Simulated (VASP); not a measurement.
All values below come from LDA (Ceperley-Alder, Perdew-Zunger), VASP's LDA PAW potentials (set 64) (plane waves; VASP).

The input files of a VASP run:

KPOINTS:
```
Automatic mesh
0
Gamma
6 6 6
0 0 0
```

### POSCAR
```
FeGe
1
    4.5369806556    -0.0000000000     0.0000000000
    0.0000000000     4.5369806556     0.0000000000
   -0.0000000000     0.0000000000     4.5369806556
Fe Ge
4 4
Direct
  0.8650684804   0.6349315196   0.3650684804
  0.3650684804   0.8650684804   0.6349315196
  0.1349315196   0.1349315196   0.1349315196
  0.6349315196   0.3650684804   0.8650684804
  0.1614395631   0.3385604369   0.6614395631
  0.6614395631   0.1614395631   0.3385604369
  0.8385604369   0.8385604369   0.8385604369
  0.3385604369   0.6614395631   0.1614395631
```

INCAR:
```
ALGO = Normal
EDIFF = 1E-8
ENCUT = 400
IBRION = 8
ISMEAR = 0
LASPH = .TRUE.
LCHARG = .FALSE.
LEPSILON = .TRUE.
LMAXMIX = 4
LREAL = .FALSE.
LWAVE = .FALSE.
NELM = 100
NSW = 1
PREC = Accurate
SIGMA = 0.01
SYSTEM = FeGe
```

POTCAR, in this order: Fe Ge_d (LDA.64 set). Program: vasp_std.

Output

OUTCAR:
```
 ion  position               nearest neighbor table
   1  0.865  0.635  0.365-   5 2.33   6 2.34   7 2.34   8 2.34   6 2.56   7 2.56   8 2.56   2 2.78
                             4 2.78   3 2.78   3 2.78   2 2.78   4 2.78
   2  0.365  0.865  0.635-   6 2.33   5 2.34   7 2.34   8 2.34   8 2.56   5 2.56   7 2.56   1 2.78
                             3 2.78   4 2.78   3 2.78   1 2.78   4 2.78
   3  0.135  0.135  0.135-   7 2.33   6 2.34   5 2.34   8 2.34   8 2.56   5 2.56   6 2.56   2 2.78
                             4 2.78   1 2.78   2 2.78   1 2.78   4 2.78
   4  0.635  0.365  0.865-   8 2.33   6 2.34   7 2.34   5 2.34   5 2.56   6 2.56   7 2.56   1 2.78
                             1 2.78   2 2.78   2 2.78   3 2.78   3 2.78
   5  0.161  0.339  0.661-   1 2.33   2 2.34   3 2.34   4 2.34   2 2.56   3 2.56   4 2.56   8 2.82
                             6 2.82   8 2.82   7 2.82   7 2.82   6 2.82
   6  0.661  0.161  0.339-   2 2.33   1 2.34   3 2.34   4 2.34   4 2.56   1 2.56   3 2.56   8 2.82
                             7 2.82   5 2.82   8 2.82   7 2.82   5 2.82
   7  0.839  0.839  0.839-   3 2.33   2 2.34   1 2.34   4 2.34   4 2.56   1 2.56   2 2.56   5 2.82
                             6 2.82   8 2.82   6 2.82   5 2.82   8 2.82
   8  0.339  0.661  0.161-   4 2.33   2 2.34   3 2.34   1 2.34   1 2.56   2 2.56   3 2.56   7 2.82
                             5 2.82   5 2.82   6 2.82   6 2.82   7 2.82
  LATTYP: Found a simple cubic cell.
 ALAT       =     4.5369806556
 Subroutine PRICEL returns:
 Original cell was already a primitive cell.
 Subroutine GETGRP returns: Found 12 space group operations
The static configuration has the point symmetry C_3 .
 The point group associated with its full space group is T   .
The dynamic configuration has the point symmetry C_3 .
 Subroutine INISYM returns: Found 12 space group operations
 Subroutine IBZKPT returns following result:
 Found     24 irreducible k-points:

 Following reciprocal coordinates:
            Coordinates               Weight
  0.000000  0.000000  0.000000      1.000000
  0.166667  0.000000  0.000000      6.000000
  0.333333  0.000000  0.000000      6.000000
  0.500000  0.000000  0.000000      3.000000
  0.166667  0.166667  0.000000     12.000000
  0.333333  0.166667  0.000000     12.000000
 -0.166667  0.333333  0.000000     12.000000
  0.500000  0.166667  0.000000      6.000000
 -0.166667  0.500000  0.000000      6.000000
...
```

### OSZICAR
```
...
       N       E                     dE             d eps       ncg     rms          rms(c)
RMM:   1    -0.312674265077E+01   -0.31267E+01    0.77718E+00 10510   0.564E+01
RMM:   2    -0.301000303486E+02   -0.26973E+02    0.70046E+01 11722   0.131E+01    0.252E+01
RMM:   3    -0.207329771593E+03   -0.17723E+03   -0.21323E+02 17198   0.777E+01    0.186E+02
RMM:   4    -0.294062862777E+02    0.17792E+03   -0.12872E+02 14013   0.679E+01    0.405E+00
RMM:   5    -0.326260216676E+02   -0.32197E+01    0.21533E+00 13974   0.139E+01    0.452E+00
RMM:   6    -0.332743844942E+02   -0.64836E+00   -0.15168E-01 13990   0.486E+00    0.147E+00
RMM:   7    -0.333856356543E+02   -0.11125E+00   -0.24175E-01 15183   0.171E+00    0.640E-01
RMM:   8    -0.334171119044E+02   -0.31476E-01   -0.38171E-02 15945   0.509E-01    0.158E-01
RMM:   9    -0.334204159359E+02   -0.33040E-02   -0.11611E-02 14665   0.157E-01    0.534E-02
RMM:  10    -0.334203599735E+02    0.55962E-04   -0.15527E-04 15814   0.635E-02    0.203E-02
RMM:  11    -0.334204979047E+02   -0.13793E-03   -0.23484E-03 14781   0.255E-02    0.966E-03
RMM:  12    -0.334202842149E+02    0.21369E-03   -0.29752E-05 15955   0.999E-03    0.157E-03
RMM:  13    -0.334202794808E+02    0.47341E-05   -0.16712E-04 14881   0.371E-03    0.471E-04
RMM:  14    -0.334202585848E+02    0.20896E-04    0.15370E-05 16219   0.184E-03    0.165E-04
RMM:  15    -0.334202539516E+02    0.46332E-05    0.48571E-05 15227   0.993E-04    0.947E-05
RMM:  16    -0.334202523407E+02    0.16109E-05    0.71509E-05 16049   0.695E-04    0.210E-05
RMM:  17    -0.334202516086E+02    0.73213E-06    0.62020E-05 13054   0.576E-04    0.927E-06
 Linear response to external field, progress :
  Direction:   3
       N       E                     dE             d eps       ncg     rms          rms(c)
RMM:   1    -0.312675820908E+01   -0.31268E+01    0.77716E+00 10510   0.564E+01
RMM:   2    -0.300993765420E+02   -0.26973E+02    0.70056E+01 11724   0.131E+01    0.252E+01
RMM:   3    -0.207201873944E+03   -0.17710E+03   -0.21294E+02 17189   0.777E+01    0.186E+02
RMM:   4    -0.293932729579E+02    0.17781E+03   -0.12847E+02 14005   0.679E+01    0.405E+00
RMM:   5    -0.326239649674E+02   -0.32307E+01    0.21580E+00 13985   0.140E+01    0.453E+00
RMM:   6    -0.332731874904E+02   -0.64922E+00   -0.14004E-01 13989   0.487E+00    0.152E+00
RMM:   7    -0.333838678660E+02   -0.11068E+00   -0.22633E-01 15191   0.171E+00    0.642E-01
RMM:   8    -0.334166730705E+02   -0.32805E-01   -0.33859E-02 15952   0.503E-01    0.160E-01
RMM:   9    -0.334200707390E+02   -0.33977E-02   -0.80032E-03 14690   0.156E-01    0.518E-02
RMM:  10    -0.334202702291E+02   -0.19949E-03    0.68078E-04 15814   0.625E-02    0.201E-02
RMM:  11    -0.334204635428E+02   -0.19331E-03   -0.20106E-03 14854   0.250E-02    0.962E-03
RMM:  12    -0.334202918341E+02    0.17171E-03   -0.11666E-04 15935   0.980E-03    0.157E-03
RMM:  13    -0.334202888075E+02    0.30266E-05   -0.26025E-04 14892   0.362E-03    0.472E-04
RMM:  14    -0.334202727446E+02    0.16063E-04   -0.12833E-04 16208   0.179E-03    0.162E-04
RMM:  15    -0.334202681518E+02    0.45928E-05   -0.91511E-05 15275   0.961E-04    0.909E-05
RMM:  16    -0.334202659462E+02    0.22056E-05   -0.65561E-05 16055   0.671E-04    0.203E-05
RMM:  17    -0.334202648884E+02    0.10578E-05   -0.58663E-05 12915   0.559E-04    0.981E-06
 Linear response DOF=           2
 Linear response progress:
  Degree of freedom:   1/  2
       N       E                     dE             d eps       ncg     rms          rms(c)
RMM:   1    -0.175079312997E+00   -0.17508E+00   -0.10331E-01 19760   0.218E+00
RMM:   2    -0.170088005179E+00    0.49913E-02   -0.67290E-03 14605   0.904E-01    0.198E-01
RMM:   3    -0.170281255183E+00   -0.19325E-03   -0.22958E-03 19135   0.434E-01    0.253E-01
RMM:   4    -0.170304505310E+00   -0.23250E-04   -0.41905E-04 18948   0.378E-01    0.254E-01
RMM:   5    -0.170287454538E+00    0.17051E-04    0.49498E-04 19001   0.245E-01    0.348E-02
RMM:   6    -0.170462452972E+00   -0.17500E-03    0.20001E-04 19191   0.131E-01    0.547E-02
RMM:   7    -0.170493161923E+00   -0.30709E-04    0.15440E-04 19236   0.884E-02    0.620E-02
RMM:   8    -0.170497535992E+00   -0.43741E-05    0.72606E-05 19420   0.552E-02    0.591E-03
RMM:   9    -0.170506575368E+00   -0.90394E-05    0.23261E-05 22175   0.153E-02    0.314E-03
RMM:  10    -0.170506755975E+00   -0.18061E-06    0.81867E-06 20001   0.788E-03    0.929E-03
RMM:  11    -0.170504731591E+00    0.20244E-05    0.50332E-06 21050   0.532E-03    0.111E-03
RMM:  12    -0.170502662951E+00    0.20686E-05    0.28518E-06 20013   0.262E-03    0.315E-04
RMM:  13    -0.170503252630E+00   -0.58968E-06    0.16332E-06 20484   0.105E-03    0.146E-04
RMM:  14    -0.170503025212E+00    0.22742E-06    0.68838E-07 21524   0.452E-04    0.349E-05
RMM:  15    -0.170503098695E+00   -0.73483E-07    0.23392E-07 20511   0.231E-04    0.203E-05
RMM:  16    -0.170503075611E+00    0.23084E-07    0.14329E-07 21907   0.114E-04    0.701E-06
RMM:  17    -0.170503084725E+00   -0.91142E-08    0.50026E-08 22677   0.552E-05    0.378E-06
 Linear response progress:
  Degree of freedom:   2/  2
       N       E                     dE             d eps       ncg     rms          rms(c)
RMM:   1    -0.192307970454E+00   -0.19231E+00    0.83826E+00 13889   0.430E+01
RMM:   2    -0.199290083494E+00   -0.69821E-02   -0.23034E-02 20927   0.121E+00    0.184E-01
RMM:   3    -0.208774110876E+00   -0.94840E-02   -0.13534E-02 22407   0.760E-01    0.130E+00
RMM:   4    -0.199898113436E+00    0.88760E-02   -0.65434E-03 20964   0.572E-01    0.688E-02
RMM:   5    -0.199985256370E+00   -0.87143E-04   -0.65405E-04 21167   0.126E-01    0.479E-02
RMM:   6    -0.200110688968E+00   -0.12543E-03   -0.47799E-05 21547   0.843E-02    0.118E-01
RMM:   7    -0.200094262228E+00    0.16427E-04   -0.80910E-05 22174   0.640E-02    0.246E-02
RMM:   8    -0.200105781108E+00   -0.11519E-04    0.14741E-06 19471   0.375E-02    0.104E-02
RMM:   9    -0.200114469493E+00   -0.86884E-05    0.40354E-06 22762   0.147E-02    0.485E-03
RMM:  10    -0.200116415352E+00   -0.19459E-05    0.10099E-05 21052   0.853E-03    0.478E-03
RMM:  11    -0.200113288171E+00    0.31272E-05    0.26860E-05 22115   0.667E-03    0.123E-03
RMM:  12    -0.200112202991E+00    0.10852E-05    0.29562E-05 22960   0.363E-03    0.407E-04
RMM:  13    -0.200112516196E+00   -0.31321E-06    0.26413E-05 20991   0.205E-03    0.194E-04
RMM:  14    -0.200112935877E+00   -0.41968E-06    0.20158E-05 23240   0.125E-03    0.759E-05
RMM:  15    -0.200113212053E+00   -0.27618E-06    0.17784E-05 22164   0.776E-04    0.503E-05
RMM:  16    -0.200113549259E+00   -0.33721E-06    0.12737E-05 23344   0.568E-04    0.268E-05
RMM:  17    -0.200113729128E+00   -0.17987E-06    0.10271E-05 23763   0.409E-04    0.141E-05
RMM:  18    -0.200113839827E+00   -0.11070E-06    0.80600E-06 23701   0.329E-04    0.764E-06
RMM:  19    -0.200114020337E+00   -0.18051E-06    0.67560E-06 22680   0.242E-04    0.182E-05
RMM:  20    -0.200114209364E+00   -0.18903E-06    0.49006E-06 25524   0.192E-04    0.242E-05
RMM:  21    -0.200114305956E+00   -0.96593E-07    0.38045E-06 23884   0.164E-04    0.258E-05
RMM:  22    -0.200114408134E+00   -0.10218E-06    0.28521E-06 26147   0.139E-04    0.302E-05
RMM:  23    -0.200114481891E+00   -0.73757E-07    0.22287E-06 25372   0.123E-04    0.362E-05
RMM:  24    -0.200114552840E+00   -0.70949E-07    0.16143E-06 26222   0.111E-04    0.404E-05
RMM:  25    -0.200114608274E+00   -0.55434E-07    0.12521E-06 26692   0.103E-04    0.466E-05
RMM:  26    -0.200114656351E+00   -0.48077E-07    0.88509E-07 27287   0.946E-05    0.506E-05
RMM:  27    -0.200114638875E+00    0.17476E-07    0.63930E-07 29747   0.967E-05    0.426E-05
 Linear response finished
```

### OUTCAR
```
------------------------ aborting loop because EDIFF is reached ----------------------------------------

 HEAD OF MICROSCOPIC STATIC DIELECTRIC TENSOR (INDEPENDENT PARTICLE, excluding Hartree and local field effects)
 ------------------------------------------------------
         147.111265     0.000000     0.000000
          -0.000000   147.111265     0.000000
          -0.000000     0.000000   147.111265
 ------------------------------------------------------

 MACROSCOPIC STATIC DIELECTRIC TENSOR (including local field effects in DFT)
 ------------------------------------------------------
         128.569864     0.000000     0.000000
           0.000000   128.569864     0.000000
           0.000000     0.000000   128.569864
 ------------------------------------------------------

 PIEZOELECTRIC TENSOR (including local field effects)  for field in x, y, z        (e  Angst)
          XX          YY          ZZ          XY          YZ          ZX
  --------------------------------------------------------------------------------
  x     0.00000    -0.00000     0.00000     0.00000     1.90435     0.00000
  y     0.00000     0.00000     0.00000     0.00000     0.00000     1.90435
  z    -0.00000     0.00000     0.00000     1.90435     0.00000     0.00000

 PIEZOELECTRIC TENSOR (including local field effects)  for field in x, y, z        (C/m^2)
          XX          YY          ZZ          XY          YZ          ZX
  --------------------------------------------------------------------------------
  x     0.00000    -0.00000     0.00000     0.00000     0.32670     0.00000
  y     0.00000     0.00000     0.00000     0.00000     0.00000     0.32670
  z    -0.00000     0.00000     0.00000     0.32670     0.00000     0.00000

 BORN EFFECTIVE CHARGES (including local field effects) (in |e|, cummulative output)
 ---------------------------------------------------------------------------------
 ion    1
    1    -4.36881    -1.11877    -0.43730
    2     0.43730    -4.36881    -1.11877
    3     1.11877     0.43730    -4.36881
 ion    2
    1    -4.36881     1.11877     0.43730
    2    -0.43730    -4.36881    -1.11877
    3    -1.11877     0.43730    -4.36881
 ion    3
    1    -4.36881     1.11877    -0.43730
    2    -0.43730    -4.36881     1.11877
    3     1.11877    -0.43730    -4.36881
 ion    4
    1    -4.36881    -1.11877     0.43730
    2     0.43730    -4.36881     1.11877
    3    -1.11877    -0.43730    -4.36881
 ion    5
    1     4.36881    -0.12935    -0.95111
    2     0.95111     4.36881    -0.12935
    3     0.12935     0.95111     4.36881
 ion    6
    1     4.36881     0.12935     0.95111
    2    -0.95111     4.36881    -0.12935
    3    -0.12935     0.95111     4.36881
 ion    7
    1     4.36881     0.12935    -0.95111
    2    -0.95111     4.36881     0.12935
    3     0.12935    -0.95111     4.36881
 ion    8
    1     4.36881    -0.12935     0.95111
    2     0.95111     4.36881     0.12935
    3    -0.12935    -0.95111     4.36881

   1 f  =   10.053392 THz    63.167324 2PiTHz  335.345055 cm-1    41.577469 meV
             X         Y         Z           dx          dy          dz
      3.924799  2.880672  1.656309     0.047959   -0.236894   -0.206546
      1.656309  3.924799  2.880672    -0.293128   -0.109073    0.085830
      0.612182  0.612182  0.612182    -0.312307   -0.065205   -0.049044
      2.880672  1.656309  3.924799     0.067137   -0.193026    0.243331
      0.732448  1.536042  3.000939    -0.112040    0.013011   -0.032230
      3.000939  0.732448  1.536042     0.326851    0.299881   -0.353483
      3.804532  3.804532  3.804532     0.283809    0.251680    0.321253
      1.536042  3.000939  0.732448    -0.068998   -0.035190    0.000000

   2 f  =   10.053392 THz    63.167324 2PiTHz  335.345055 cm-1    41.577469 meV
             X         Y         Z           dx          dy          dz
      3.924799  2.880672  1.656309    -0.314786   -0.055535   -0.007606
      1.656309  3.924799  2.880672     0.053935    0.080462    0.303470
      0.612182  0.612182  0.612182    -0.037002    0.288468   -0.129048
      2.880672  1.656309  3.924799    -0.223849    0.152472    0.182029
      0.732448  1.536042  3.000939     0.164840   -0.140380    0.230765
      3.000939  0.732448  1.536042     0.063711    0.164840   -0.111036
      3.804532  3.804532  3.804532    -0.140380   -0.063711   -0.041789
      1.536042  3.000939  0.732448     0.368931   -0.368931   -0.383590

   3 f  =   10.053392 THz    63.167324 2PiTHz  335.345055 cm-1    41.577469 meV
             X         Y         Z           dx          dy          dz
      3.924799  2.880672  1.656309     0.038328   -0.208941    0.245235
      1.656309  3.924799  2.880672     0.118431   -0.290668    0.058293
      0.612182  0.612182  0.612182    -0.062885    0.124070    0.289483
      2.880672  1.656309  3.924799     0.219643    0.205797    0.102541
      0.732448  1.536042  3.000939    -0.327743    0.356743   -0.304712
      3.000939  0.732448  1.536042     0.190395    0.173321   -0.099307
      3.804532  3.804532  3.804532    -0.216534   -0.282381   -0.205406
      1.536042  3.000939  0.732448     0.079187   -0.098959   -0.000000

   4 f  =    9.073426 THz    57.010016 2PiTHz  302.656908 cm-1    37.524657 meV
             X         Y         Z           dx          dy          dz
      3.924799  2.880672  1.656309    -0.202623   -0.180923    0.317724
      1.656309  3.924799  2.880672     0.145036    0.450781   -0.001371
      0.612182  0.612182  0.612182    -0.340085    0.205731    0.045595
      2.880672  1.656309  3.924799     0.282497   -0.425973   -0.273500
      0.732448  1.536042  3.000939    -0.073325   -0.157924   -0.075089
      3.000939  0.732448  1.536042     0.124039   -0.001194    0.103660
      3.804532  3.804532  3.804532     0.003678    0.136077   -0.142606
      1.536042  3.000939  0.732448     0.047037   -0.020653    0.036142

   5 f  =    9.073426 THz    57.010016 2PiTHz  302.656908 cm-1    37.524657 meV
...
```
(Selected blocks of OUTCAR.)

The non-magnetic state has a gap of only 0.10 eV on this mesh, so the dielectric tensor, Born charges and piezoelectric tensor may be far from converged with 6×6×6 k-points.

The compound is FeGe in the B20 structure. It was relaxed first, which changed the volume by -10 %. The run is not spin-polarised, so no magnetic state was tried. Real B20 FeGe is a magnetically ordered metal at low temperature: the gap, and with it the finite static dielectric constant and the Born charges, belong to the hypothetical non-magnetic state and don't describe the real material.
